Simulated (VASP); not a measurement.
All values below come from HSE06 screened hybrid (exact exchange on a k-mesh reduced by 3x3x1), VASP's PBE PAW potentials (set 64) (plane waves; VASP).

The input files of a VASP run:

INCAR:
```
SYSTEM = MoS2, 2 layers
PREC = Normal
ENCUT = 400
EDIFF = 1E-5
NELM = 50
ALGO = Normal
LREAL = .FALSE.
LASPH = .TRUE.
ISMEAR = 0
SIGMA = 0.05
GGA = PE
LMAXMIX = 4
LWAVE = .FALSE.
LCHARG = .FALSE.
NELMIN = 4
SYMPREC = 1E-4
HFSCREEN = 0.2
AEXX = 0.25
LHFCALC = .TRUE.
PRECFOCK = Fast
ISYM = 3
ISIF = 0
LVHAR = .TRUE.
NKREDX = 3
NKREDY = 3
```

### POSCAR
```
MoS2, 2 layers
3.1545950
  0.9999999008   0.0000000000   0.0000000000
 -0.4999999504   0.8660252373   0.0000000000
  0.0000000000   0.0000000000   8.0549978926
Mo S
2 4
direct
  0.6666670000   0.3333330000   0.3786979364
  0.3333330000   0.6666670000   0.6213020636
  0.3333330000   0.6666670000   0.4403563570
  0.3333330000   0.6666670000   0.3169478868
  0.6666670000   0.3333330000   0.6830521132
  0.6666670000   0.3333330000   0.5596436430
```

### KPOINTS
```
Automatic mesh
0
Gamma
12 12 1
0 0 0
```

POTCAR, in this order: Mo S (PBE.64 set). Program: vasp_std. Read from the step before: WAVECAR.

The run wrote:

**OSZICAR**
```
       N       E                     dE             d eps       ncg     rms          rms(c)
DAV:   1    -0.520710125679E+02   -0.52071E+02   -0.12699E+00   900   0.797E+00    0.407E+00
DAV:   2    -0.520375269640E+02    0.33486E-01   -0.13438E-01   924   0.251E+00    0.225E+00
DAV:   3    -0.520418172444E+02   -0.42903E-02   -0.42124E-02  1086   0.110E+00    0.101E+00
DAV:   4    -0.520383314729E+02    0.34858E-02   -0.85618E-03   962   0.617E-01    0.517E-01
DAV:   5    -0.520387621600E+02   -0.43069E-03   -0.40879E-03  1030   0.309E-01    0.305E-01
DAV:   6    -0.520385404376E+02    0.22172E-03   -0.77896E-04  1056   0.208E-01    0.158E-01
DAV:   7    -0.520385888493E+02   -0.48412E-04   -0.23288E-04  1140   0.821E-02    0.695E-02
DAV:   8    -0.520385800767E+02    0.87727E-05   -0.58520E-05   954   0.513E-02
   1 F= -.52038580E+02 E0= -.52038580E+02  d E =-.365797E-11
```

**OUTCAR**
```
------------------------ aborting loop because EDIFF is reached ----------------------------------------
  volume of cell :      218.99
      direct lattice vectors                 reciprocal lattice vectors
     3.154594687  0.000000000  0.000000000     0.316997935  0.183018860  0.000000000
    -1.577297343  2.731958883  0.000000000     0.000000000  0.366037720  0.000000000
     0.000000000  0.000000000 25.410256077     0.000000000  0.000000000  0.039354188
 POSITION                                       TOTAL-FORCE (eV/Angst)
 -----------------------------------------------------------------------------------
      1.57730      0.91065      9.62281        -0.000000     -0.000000     -0.081076
     -0.00000      1.82131     15.78744         0.000000      0.000000      0.081076
     -0.00000      1.82131     11.18957         0.000000     -0.000000     -0.483416
     -0.00000      1.82131      8.05373        -0.000000      0.000000      0.410025
      1.57730      0.91065     17.35653         0.000000     -0.000000     -0.410025
      1.57730      0.91065     14.22069        -0.000000      0.000000      0.483416
 -----------------------------------------------------------------------------------
    total drift:                               -0.000000     -0.000000     -0.000000
  FREE ENERGIE OF THE ION-ELECTRON SYSTEM (eV)
  ---------------------------------------------------
  free  energy   TOTEN  =       -52.0385800767 eV

  energy  without entropy=      -52.0385800766  energy(sigma->0) =      -52.03858008

  exchange ACFDT corr.  =         0.00000000  see jH, gK, PRB 81, 115126
```
(Selected blocks of OUTCAR.)

Exact exchange is summed on a reduced mesh (NKRED).

The cell is a sheet with vacuum, built from MoS2 (2H layered). The cell's shape comes from a PBE relaxation.
